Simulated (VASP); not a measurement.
All values below come from PBEsol GGA, VASP's PBE PAW potentials (set 64) (plane waves; VASP).

Input for VASP

KPOINTS:
```
Automatic mesh
0
Gamma
8 8 8
0 0 0
```

**POSCAR**
```
GaAs
4.0000830
  0.0000000000   0.7071067930   0.7071067930
  0.7071067930   0.0000000000   0.7071067930
  0.7071067930   0.7071067930   0.0000000000
Ga As
1 1
Cart
 -0.0124997406  -0.0000000000  -0.0000000000
  0.3535533965   0.3535533965   0.3535533965
```

### INCAR
```
SYSTEM = GaAs
PREC = Accurate; ENCUT = 480; LREAL = .FALSE.
LASPH = .TRUE.
EDIFF = 1E-7; NELM = 100; ALGO = Normal
LMAXMIX = 4
ISMEAR = 0; SIGMA = 0.05
GGA = PS
ISIF = 2
LWAVE = .FALSE.; LCHARG = .FALSE.
```

POTCAR, in this order: Ga_d As (PBE.64 set). Program: vasp_std.

### Question
Predict the energy per atom (σ→0), largest force, band gap (on the k-mesh).

### Answer

| Quantity | Result |
|---|---|
| energy per atom (σ→0) | -4.538 eV/atom |
| band gap (on the k-mesh) | 0.29 eV |
| largest force | 0.462 eV/Å |

OSZICAR:
```
...
DAV:   6    -0.910965692402E+01    0.16678E+00   -0.27893E-01  3820   0.113E+01    0.174E+00
DAV:   7    -0.907728882274E+01    0.32368E-01   -0.70262E-02  3602   0.250E+00    0.536E-01
DAV:   8    -0.907540243317E+01    0.18864E-02   -0.97469E-03  2930   0.139E+00    0.101E-01
DAV:   9    -0.907557040874E+01   -0.16798E-03   -0.79161E-04  3062   0.396E-01    0.450E-02
DAV:  10    -0.907559811296E+01   -0.27704E-04   -0.56641E-05  3359   0.842E-02    0.240E-02
DAV:  11    -0.907561891046E+01   -0.20798E-04   -0.26460E-05  2810   0.584E-02    0.222E-03
DAV:  12    -0.907561895821E+01   -0.47743E-07   -0.90937E-07  2915   0.160E-02
   1 F= -.90756190E+01 E0= -.90756189E+01  d E =-.183575E-07
```

The compound is GaAs in the zinc blende structure. This cell was strained or had an atom moved on purpose.
